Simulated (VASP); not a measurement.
PbSeS: single point with PBE+D3(BJ)

PbSeS, a slab with vacuum:

```
Pb S Se
1.0
     3.88464    0.00000    0.00000
    -1.94232    3.36419    0.00000
     0.00000    0.00000   32.00000
Pb S Se
1 1 1
Direct
  0.00000 0.00000 0.50172
  0.33333 0.66667 0.54959
  0.66667 0.33333 0.44869
```

The cell was built by a generator and needn't be a form met in nature.

* Program: VASP 6.6.1
* Task: single point
* Functional: PBE
* Dispersion: D3(BJ)
* Potentials or basis: VASP PAW PBE potentials, release 64 (Pb_d, S, Se)
* Cutoff: 520 eV
* k mesh: 6 × 6 × 1
* Occupations: gaussian, width 0.1 eV
* Spin: no spin polarisation

- Largest force: 0.012 eV/Å
- Band gap on the k mesh: 0.20 eV, indirect (least direct gap 0.56 eV)
- Dispersion energy per atom: -0.232 eV

Forces on the atoms (eV/Å):
```
Pb   0.000  0.000  0.012
S    0.000  0.000  0.000
Se   0.000  0.000 -0.012
```

Levels at points of the mesh, in eV from the valence-band top:
```csv
k point,band 11,band 12,band 13,band 14,band 15,band 16
"(0.00, 0.00, 0.00)",-0.86,0.00,0.00,0.72,3.19,4.87
"(0.50, 0.00, 0.00)",-2.17,-0.74,-0.37,0.20,4.03,5.44
```

Run time: 57 s on 1 thread of Intel(R) Xeon(R) 6975P-C (Granite Rapids), on a shared host, peak memory 0.53 GiB.

Caveat: spin-orbit coupling is left out, which as a rule narrows the gap of such compounds by several tenths of an eV.
